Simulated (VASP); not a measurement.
These are PBE GGA, VASP's PBE PAW potentials (set 64) (plane waves; VASP) values and carry that method's errors.

VASP input:

INCAR:
```
SYSTEM = Cd31ZnTe32
PREC = Normal; ENCUT = 400; LREAL = Auto
LASPH = T; ISYM = 0; NELECT = 574.0
EDIFF = 1E-5; NELM = 100; NELMIN = 4
ALGO = Fast; LMAXMIX = 4
ISMEAR = 0; SIGMA = 0.05
GGA = PE
IBRION = 2; NSW = 60; ISIF = 2
EDIFFG = -0.03
LWAVE = F; LCHARG = F
```

**KPOINTS**
```
Regular mesh
0
Gamma
1 1 1
0 0 0
```

POSCAR:
```
Cd31ZnTe32
1
   13.2498873623     0.0000000000     0.0000000000
    0.0000000000    13.2498873623    -0.0000000000
   -0.0000000000    -0.0000000000    13.2498873623
Cd Te Zn
31 32 1
Direct
  0.5000000000   0.0000000000   0.0000000000
  0.7500000000   0.2500000000   0.0000000000
  0.7500000000   0.0000000000   0.2500000000
  0.0000000000   0.0000000000   0.0000000000
  0.2500000000   0.2500000000   0.0000000000
  0.5000000000   0.5000000000   0.0000000000
  0.7500000000   0.7500000000   0.0000000000
  0.2500000000   0.0000000000   0.2500000000
  0.5000000000   0.2500000000   0.2500000000
  0.7500000000   0.5000000000   0.2500000000
  0.5000000000   0.0000000000   0.5000000000
  0.7500000000   0.2500000000   0.5000000000
  0.7500000000   0.0000000000   0.7500000000
  0.0000000000   0.5000000000   0.0000000000
  0.2500000000   0.7500000000   0.0000000000
  0.0000000000   0.2500000000   0.2500000000
  0.2500000000   0.5000000000   0.2500000000
  0.5000000000   0.7500000000   0.2500000000
  0.0000000000   0.0000000000   0.5000000000
  0.2500000000   0.2500000000   0.5000000000
  0.7500000000   0.7500000000   0.5000000000
  0.2500000000   0.0000000000   0.7500000000
  0.5000000000   0.2500000000   0.7500000000
  0.7500000000   0.5000000000   0.7500000000
  0.0000000000   0.7500000000   0.2500000000
  0.0000000000   0.5000000000   0.5000000000
  0.2500000000   0.7500000000   0.5000000000
  0.0000000000   0.2500000000   0.7500000000
  0.2500000000   0.5000000000   0.7500000000
  0.5000000000   0.7500000000   0.7500000000
  0.0000000000   0.7500000000   0.7500000000
  0.6250000000   0.1250000000   0.1250000000
  0.8750000000   0.3750000000   0.1250000000
  0.8750000000   0.1250000000   0.3750000000
  0.1250000000   0.1250000000   0.1250000000
  0.3750000000   0.3750000000   0.1250000000
  0.6250000000   0.6250000000   0.1250000000
  0.8750000000   0.8750000000   0.1250000000
  0.3750000000   0.1250000000   0.3750000000
  0.6253600000   0.3786060000   0.3780660000
  0.8750000000   0.6250000000   0.3750000000
  0.6250000000   0.1250000000   0.6250000000
  0.8750000000   0.3750000000   0.6250000000
  0.8750000000   0.1250000000   0.8750000000
  0.1250000000   0.6250000000   0.1250000000
  0.3750000000   0.8750000000   0.1250000000
  0.1250000000   0.3750000000   0.3750000000
  0.3758160000   0.6264730000   0.3753110000
  0.6250000000   0.8750000000   0.3750000000
  0.1250000000   0.1250000000   0.6250000000
  0.3759370000   0.3786140000   0.6262780000
  0.6231640000   0.6218400000   0.6263410000
  0.8750000000   0.8750000000   0.6250000000
  0.3750000000   0.1250000000   0.8750000000
  0.6250000000   0.3750000000   0.8750000000
  0.8750000000   0.6250000000   0.8750000000
  0.1250000000   0.8750000000   0.3750000000
  0.1250000000   0.6250000000   0.6250000000
  0.3750000000   0.8750000000   0.6250000000
  0.1250000000   0.3750000000   0.8750000000
  0.3750000000   0.6250000000   0.8750000000
  0.6250000000   0.8750000000   0.8750000000
  0.1250000000   0.8750000000   0.8750000000
  0.4995900000   0.4978740000   0.5029760000
```

POTCAR, in this order: Cd Te Zn (PBE.64 set). Program: vasp_gam.

The cell is charged, with a uniform compensating background. The supercell is sampled at Γ alone, which is coarse: total energies, pressure and levels can be off, energies of defects by several tenths of an eV.

Task: What does the run give for the energy per atom (σ→0)?

Result: 
```
Quantity                        Value
---------------------  --------------
energy per atom (σ→0)  -2432 meV/atom
```

**OSZICAR**
```
...
   9 F= -.15571202E+03 E0= -.15567346E+03  d E =-.466937E-02
       N       E                     dE             d eps       ncg     rms          rms(c)
DAV:   1    -0.155712244172E+03   -0.22272E-03   -0.89625E-01   720   0.150E+00    0.199E-01
RMM:   2    -0.155712896950E+03   -0.65278E-03   -0.75805E-03   688   0.149E-01    0.494E-02
RMM:   3    -0.155712990763E+03   -0.93814E-04   -0.10319E-03   688   0.574E-02    0.423E-02
RMM:   4    -0.155712995679E+03   -0.49162E-05   -0.15643E-04   680   0.222E-02    0.284E-02
RMM:   5    -0.155712997495E+03   -0.18159E-05   -0.46356E-05   500   0.116E-02
  10 F= -.15571300E+03 E0= -.15567443E+03  d E =-.564324E-02
```

The cell is a supercell with a defect, built from CdTe (zinc blende): Zn_Cd, charge +2. Zn has the same valence as Cd, so the two electrons are taken from the top of the valence band (three nearly degenerate levels, left partly filled), not from a defect level in the gap: this is Zn_Cd with two band holes, not a true +2 state of the defect. The run is not spin-polarised, so no state with unpaired spins was tried.
